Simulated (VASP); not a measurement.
# SbIr2O4 (Fd-3m) in VASP: single point with PBE

Aim: the single point of SbIr2O4 with PBE.

Program: VASP 6.6.1. These are calculated values, not measurements. Logs are shortened: lines on timing, memory, paths and dates and some standing lists are left out, and cuts for length are marked.

## Step 1: Starting point

Symmetry: Fd-3m, No. 227, cubic system. Conventional cell: a = 8.646 Å, b = 8.646 Å, c = 8.646 Å, α = 90.00°, β = 90.00°, γ = 90.00°. Ir (site symmetry -3m) has 6 O at 2.22 Å as nearest neighbours. Around Sb (site symmetry -43m) lie 4 O at 1.78 Å. O (site symmetry 3m) has 1 Sb at 1.78 Å as nearest neighbours.

The cell was built by a generator and needn't be a form met in nature.

## Step 2: Single point, PBE

INCAR reads:

```
PREC = Accurate
ENCUT = 520
EDIFF = 1E-6
ISMEAR = -1
SIGMA = 0.1
LREAL = F
LASPH = T
NELM = 80
ALGO = Fast
ISIF = 2
LWAVE = F
LCHARG = F
GGA = PE
NBANDS = 60
```

KPOINTS reads:

```
regular mesh
0
Gamma
  7 7 7
```

POSCAR reads:

```
SbIr2O4
1.0
    0.0000000000      4.3229860000      4.3229860000
    4.3229860000      0.0000000000      4.3229860000
    4.3229860000      4.3229860000      0.0000000000
Ir Sb O
4 2 8
Direct
    0.5000000000      0.5000000000      0.5000000000
    0.0000000000      0.5000000000      0.5000000000
    0.5000000000      0.5000000000      0.0000000000
    0.5000000000      0.0000000000      0.5000000000
    0.1250000000      0.1250000000      0.1250000000
    0.8750000000      0.8750000000      0.8750000000
    0.2439000000      0.2439000000      0.2439000000
    0.2317000000      0.7561000000      0.7561000000
    0.2439000000      0.2439000000      0.7683000000
    0.7561000000      0.2317000000      0.7561000000
    0.7683000000      0.2439000000      0.2439000000
    0.7561000000      0.7561000000      0.7561000000
    0.2439000000      0.7683000000      0.2439000000
    0.7561000000      0.7561000000      0.2317000000
```

Potentials or basis: VASP PAW PBE potentials, release 64 (Ir, Sb, O).

Command:

```sh
$ cat potpaw_PBE.64/Ir/POTCAR potpaw_PBE.64/Sb/POTCAR potpaw_PBE.64/O/POTCAR > POTCAR
$ mpirun -np 1 vasp_std > vasp.out
```

OUTCAR:

```text
PREC = Accurate
   ENCUT = 520
   EDIFF = 1E-6
   ISMEAR = -1
   LREAL = F
   LASPH = T
   NELM = 80
   ISIF = 2
   GGA = PE

 ion  position               nearest neighbor table
   1  0.500  0.500  0.500-   9 2.22  11 2.22  13 2.22   8 2.22  10 2.22  14 2.22   2 3.06   3 3.06
                             4 3.06   3 3.06   4 3.06   2 3.06   5 3.58   6 3.58   5 3.58   6 3.58
   2  0.000  0.500  0.500-   9 2.22  13 2.22  10 2.22  14 2.22   7 2.22  12 2.22   1 3.06   3 3.06
                             4 3.06   1 3.06   3 3.06   4 3.06   6 3.58   6 3.58   6 3.58   5 3.58
   3  0.500  0.500  0.000-  11 2.22  13 2.22   8 2.22  10 2.22  12 2.22   7 2.22   1 3.06   1 3.06
                             2 3.06   4 3.06   4 3.06   2 3.06   6 3.58   5 3.58   5 3.58   6 3.58
   4  0.500  0.000  0.500-   9 2.22  11 2.22   8 2.22  14 2.22  12 2.22   7 2.22   1 3.06   3 3.06
                             1 3.06   2 3.06   3 3.06   2 3.06   6 3.58   6 3.58   5 3.58   5 3.58
   5  0.125  0.125  0.125-   7 1.78   9 1.78  11 1.78  13 1.78   3 3.58   4 3.58   2 3.58   1 3.58
                             2 3.58   4 3.58   1 3.58   2 3.58   3 3.58   1 3.58   3 3.58   4 3.58
   6  0.875  0.875  0.875-  12 1.78  10 1.78   8 1.78  14 1.78   2 3.58   3 3.58   1 3.58   2 3.58
                             4 3.58   2 3.58   3 3.58   4 3.58   1 3.58   3 3.58   4 3.58   1 3.58
   7  0.244  0.244  0.244-   5 1.78   3 2.22   4 2.22   2 2.22
   8  0.232  0.756  0.756-   6 1.78   4 2.22   3 2.22   1 2.22
   9  0.244  0.244  0.768-   5 1.78   4 2.22   2 2.22   1 2.22
  10  0.756  0.232  0.756-   6 1.78   3 2.22   2 2.22   1 2.22
  11  0.768  0.244  0.244-   5 1.78   4 2.22   3 2.22   1 2.22
  12  0.756  0.756  0.756-   6 1.78   3 2.22   4 2.22   2 2.22
  13  0.244  0.768  0.244-   5 1.78   3 2.22   2 2.22   1 2.22
  14  0.756  0.756  0.232-   6 1.78   4 2.22   2 2.22   1 2.22

  LATTYP: Found a face centered cubic cell.
 ALAT       =     8.6459720000

  Lattice vectors:

 A1 = (   0.0000000000,   4.3229860000,   4.3229860000)
 A2 = (   4.3229860000,   0.0000000000,   4.3229860000)
 A3 = (   4.3229860000,   4.3229860000,   0.0000000000)

Analysis of symmetry for initial positions (statically):
=====================================================================
 Subroutine PRICEL returns:
 Original cell was already a primitive cell.

 Routine SETGRP: Setting up the symmetry group for a
 face centered cubic supercell.

 Subroutine GETGRP returns: Found 48 space group operations
 (whereof 12 operations were pure point group operations)
 out of a pool of 48 trial point group operations.

The static configuration has the point symmetry D_3d.
 The point group associated with its full space group is O_h .

Analysis of symmetry for dynamics (positions and initial velocities):
=====================================================================
 Subroutine PRICEL returns:
 Original cell was already a primitive cell.

 Routine SETGRP: Setting up the symmetry group for a
 face centered cubic supercell.

 Subroutine GETGRP returns: Found 48 space group operations
 (whereof 12 operations were pure point group operations)
 out of a pool of 48 trial point group operations.

The dynamic configuration has the point symmetry D_3d.
 The point group associated with its full space group is O_h .

 Subroutine INISYM returns: Found 48 space group operations
 (whereof 12 operations are pure point group operations),
 and found     1 'primitive' translations

----------------------------------------------------------------------------------------

                                     Primitive cell

  volume of cell :     161.5777

  direct lattice vectors                    reciprocal lattice vectors
     0.000000000  4.322986000  4.322986000    -0.115660796  0.115660796  0.115660796
     4.322986000  0.000000000  4.322986000     0.115660796 -0.115660796  0.115660796
     4.322986000  4.322986000  0.000000000     0.115660796  0.115660796 -0.115660796

  length of vectors
     6.113625431  6.113625431  6.113625431     0.200330374  0.200330374  0.200330374

  position of ions in fractional coordinates (direct lattice)
     0.500000000  0.500000000  0.500000000
     0.000000000  0.500000000  0.500000000
     0.500000000  0.500000000  0.000000000
     0.500000000  0.000000000  0.500000000
     0.125000000  0.125000000  0.125000000
     0.875000000  0.875000000  0.875000000
     0.243900000  0.243900000  0.243900000
     0.231700000  0.756100000  0.756100000
     0.243900000  0.243900000  0.768300000
     0.756100000  0.231700000  0.756100000
     0.768300000  0.243900000  0.243900000
     0.756100000  0.756100000  0.756100000
     0.243900000  0.768300000  0.243900000
     0.756100000  0.756100000  0.231700000

  ion indices of the primitive-cell ions
   primitive index   ion index
                 1           1
                 2           2
                 3           3
                 4           4
                 5           5
                 6           6
                 7           7
                 8           8
                 9           9
                10          10
                11          11
                12          12
                13          13
                14          14

----------------------------------------------------------------------------------------

 KPOINTS: regular mesh

Automatic generation of k-mesh.
 Grid dimensions read from file:
 generate k-points for:    7    7    7

 Generating k-lattice:

  Cartesian coordinates                     Fractional coordinates (reciprocal lattice)
    -0.016522971  0.016522971  0.016522971     0.142857143  0.000000000  0.000000000
     0.016522971 -0.016522971  0.016522971     0.000000000  0.142857143  0.000000000
     0.016522971  0.016522971 -0.016522971     0.000000000  0.000000000  0.142857143

  Length of vectors
     0.028618625  0.028618625  0.028618625

  Shift w.r.t. Gamma in fractional coordinates (k-lattice)
     0.000000000  0.000000000  0.000000000

 Subroutine IBZKPT returns following result:
 ===========================================

 Found     20 irreducible k-points:

 Following reciprocal coordinates:
            Coordinates               Weight
  0.000000  0.000000  0.000000      1.000000
  0.142857  0.000000  0.000000      8.000000
  0.285714  0.000000  0.000000      8.000000
  0.428571  0.000000  0.000000      8.000000
  0.142857  0.142857  0.000000      6.000000
  0.285714  0.142857  0.000000     24.000000
[... 12 lines left out ...]
 -0.428571  0.428571  0.142857     24.000000
 -0.285714  0.428571  0.142857     24.000000
   k-points           NKPTS =     20   k-points in BZ     NKDIM =     20   number of bands    NBANDS=     60
   number of dos      NEDOS =    301   number of ions     NIONS =     14
   total plane-waves  NPLWV = 110592
   dimension x,y,z NGX =    48 NGY =   48 NGZ =   48
   dimension x,y,z NGXF=    96 NGYF=   96 NGZF=   96
   ions per type =               4   2   8
   NGX,Y,Z   is equivalent  to a cutoff of  13.05, 13.05, 13.05 a.u.
   NGXF,Y,Z  is equivalent  to a cutoff of  26.10, 26.10, 26.10 a.u.
 SYSTEM =  unknown system
   PREC   = accura    normal or accurate (medium, high low for compatibility)
   ISTART =      0    job   : 0-new  1-cont  2-samecut
   ICHARG =      2    charge: 1-file 2-atom 10-const
   ISPIN  =      1    spin polarized calculation?
   LNONCOLLINEAR =      F non collinear calculations
   LSORBIT =      F    spin-orbit coupling
   LASPH  =      T    aspherical Exc in radial PAW
   ENCUT  =  520.0 eV  38.22 Ry    6.18 a.u.  11.37 11.37 11.37*2*pi/ulx,y,z
   NELM   =     80;   NELMIN=  2; NELMDL= -5     # of ELM steps
   EDIFF  = 0.1E-05   stopping-criterion for ELM
   LREAL  =      F    real-space projection
   EDIFFG = 0.1E-04   stopping-criterion for IOM
   NSW    =      0    number of steps for IOM
   IBRION =     -1    ionic relax: 0-MD 1-quasi-New 2-CG
   NFREE  =      0    steps in history (QN), initial steepest desc. (CG)
   ISIF   =      2    stress and relaxation
   ISYM   =      2    0-nonsym 1-usesym 2-fastsym
   POTIM  = 0.5000    time-step for ionic-motion
   TEBEG  =    0.0;   TEEND  =   0.0 temperature during run
   PSTRESS=    0.0 pullay stress
   NELECT =      94.0000    total number of electrons
   NUPDOWN=      -1.0000    fix difference up-down
   EMIN   =  10.00;   EMAX   =-10.00  energy-range for DOS
   EFERMI =   0.00;   METHOD = LEGACY
   ISMEAR =    -1;   SIGMA  =   0.10  broadening in eV -4-tet -1-fermi 0-gaus
   EFERMI_NEDOS =   21; number of points for ismear=-14 and -15
   IALGO  =     68    algorithm
   IMIX   =      4    mixing-type and parameters
     AMIX     =   0.40;   BMIX     =  1.00
     AMIX_MAG =   1.60;   BMIX_MAG =  1.00
  volume/ion in A,a.u.               =      11.54        77.88
  Fermi-wavevector in a.u.,A,eV,Ry     =   1.366649  2.582592 25.411999  1.867729
  Thomas-Fermi vector in A             =   2.492771
   LORBIT       =      0    0 simple, 1 ext, 2 COOP (PROOUT), +10 PAW based schemes
   GGA     = PE    functional components
   LHFCALC =     F    Hartree Fock is set to
   AEXX    =    0.0000 exact exchange contribution
   IVDW    =     0    specifies the selected vdW correction
   LEPSILON=     F    determine dielectric tensor
   LRPA    =     F    only Hartree local field effects (RPA)
 non-spin polarized calculation
 RMM-DIIS sequential band-by-band and
  energy-cutoff  :      520.00
  volume of cell :      161.58
 maximum number of plane-waves:      4378
 NGX is ok and might be reduce to    48
   NGX = 23   NGY = 23   NGZ = 23

 number of electron      94.0000012 magnetization

 Free energy of the ion-electron system (eV)
  ---------------------------------------------------
  ext. energy  EPLUGINS =         0.00000000
  ---------------------------------------------------
  free energy    TOTEN  =       -76.02491308 eV

  energy without entropy =      -75.69637529  energy(sigma->0) =      -75.86064418

 E-fermi :   9.2916     XC(G=0): -12.1369

 val. band max:        9.2205244809   @ k =  -0.4286   0.2857   0.1429
 cond. band min:       9.3039877824   @ k =  -0.4286   0.2857   0.1429
 fundamental gap:      0.0834633015
 Fermi energy:         9.2915663344

 k-point     1 :       0.0000    0.0000    0.0000
  band No.  band energies     occupation
      1     -14.1358      2.00000
      2     -13.2658      2.00000
      3     -12.1145      2.00000
      4     -12.1145      2.00000
      5     -12.1145      2.00000
      6     -12.0354      2.00000
[... 51 lines left out ...]
     58      13.1914      0.00000
     59      13.1915      0.00000

 k-point     2 :       0.1429    0.0000    0.0000
  band No.  band energies     occupation
      1     -14.0872      2.00000
      2     -13.3087      2.00000
      3     -12.1256      2.00000
      4     -12.1135      2.00000
      5     -12.1135      2.00000
      6     -12.0510      2.00000
[... 51 lines left out ...]
     58      12.9353      0.00000
     59      13.4930      0.00000

 k-point     3 :       0.2857    0.0000    0.0000
  band No.  band energies     occupation
      1     -13.9571      2.00000
      2     -13.4068      2.00000
      3     -12.2917      2.00000
      4     -12.1099      2.00000
      5     -12.1099      2.00000
      6     -12.0441      2.00000
[... 989 lines left out ...]
      4     -12.2646      2.00000
      5     -12.0978      2.00000
      6     -12.0779      2.00000
[... 51 lines left out ...]
     58      13.6905      0.00000
     59      14.3916      0.00000

 k-point    20 :      -0.2857    0.4286    0.1429
  band No.  band energies     occupation
      1     -13.6637      2.00000
      2     -13.5970      2.00000
      3     -12.3900      2.00000
      4     -12.2815      2.00000
      5     -12.1098      2.00000
      6     -12.0438      2.00000
[... 51 lines left out ...]
     58      13.8681      0.00000
     59      14.6569      0.00000
 [bands above 59 left out]

------------------------ aborting loop because EDIFF is reached ----------------------------------------

  FORCE on cell =-STRESS in cart. coord.  units (eV):
  Direction    XX          YY          ZZ          XY          YZ          ZX
  --------------------------------------------------------------------------------------
  -------------------------------------------------------------------------------------
  Total       47.5322636     47.5322636     47.5322636      0.0000000      0.0000000      0.0000000
  in kB      471.3218748    471.3218748    471.3218748      0.0000000      0.0000000      0.0000000
  external PRESSURE =     471.3218748 kB  Pullay stress =       0.0000000 kB

 VOLUME and BASIS-vectors are now :
 -----------------------------------------------------------------------------
  energy-cutoff  :      520.00
  volume of cell :      161.58
      direct lattice vectors                 reciprocal lattice vectors
     0.000000000  4.322986000  4.322986000    -0.115660796  0.115660796  0.115660796
     4.322986000  0.000000000  4.322986000     0.115660796 -0.115660796  0.115660796
     4.322986000  4.322986000  0.000000000     0.115660796  0.115660796 -0.115660796

 POSITION                                       TOTAL-FORCE (eV/Angst)
 -----------------------------------------------------------------------------------
      4.32299      4.32299      4.32299        -0.000000      0.000000      0.000000
      4.32299      2.16149      2.16149        -0.000000      0.000000      0.000000
      2.16149      2.16149      4.32299        -0.000000      0.000000      0.000000
      2.16149      4.32299      2.16149        -0.000000      0.000000      0.000000
      1.08075      1.08075      1.08075        -0.000000      0.000000      0.000000
      7.56523      7.56523      7.56523        -0.000000      0.000000      0.000000
      2.10875      2.10875      2.10875         4.316869      4.316869      4.316869
      6.53722      4.27025      4.27025        -4.316869      4.316869      4.316869
      4.37573      4.37573      2.10875        -4.316869     -4.316869      4.316869
      4.27025      6.53722      4.27025         4.316869     -4.316869      4.316869
      2.10875      4.37573      4.37573         4.316869     -4.316869     -4.316869
      6.53722      6.53722      6.53722        -4.316869     -4.316869     -4.316869
      4.37573      2.10875      4.37573        -4.316869      4.316869     -4.316869
      4.27025      4.27025      6.53722         4.316869      4.316869     -4.316869
 -----------------------------------------------------------------------------------
    total drift:                                0.000000      0.000000      0.000000

  FREE ENERGIE OF THE ION-ELECTRON SYSTEM (eV)
  ---------------------------------------------------
  free  energy   TOTEN  =       -76.0249130789 eV

  energy  without entropy=      -75.6963752863  energy(sigma->0) =      -75.86064418
```

Wall time 4.8 min (1 thread of Intel Xeon Platinum 8488C (Sapphire Rapids), shared host); peak memory 0.41 GiB.

Results:

| Quantity | Value |
| --- | --- |
| Free energy | -76.0249 eV |
| Pressure | 47.1 GPa |
| Largest force | 7.477 eV/Å |
| Band gap on the k mesh | none (metal or under the smearing width) |

Forces on the atoms (eV/Å):
```
Ir   0.000  0.000  0.000
Ir   0.000  0.000  0.000
Ir   0.000  0.000  0.000
Ir   0.000  0.000  0.000
Sb   0.000  0.000  0.000
Sb   0.000  0.000  0.000
O    4.317  4.317  4.317
O   -4.317  4.317  4.317
O   -4.317 -4.317  4.317
O    4.317 -4.317  4.317
O    4.317 -4.317 -4.317
O   -4.317 -4.317 -4.317
O   -4.317  4.317 -4.317
O    4.317  4.317 -4.317
```

Caveat: the pressure on the cell as given is tens of GPa; forces of over 1 eV/Å show positions far from the minimum, so gaps and moduli don't describe the material at rest. The run has no spin-orbit coupling, so splittings on Ir, Sb are missing.
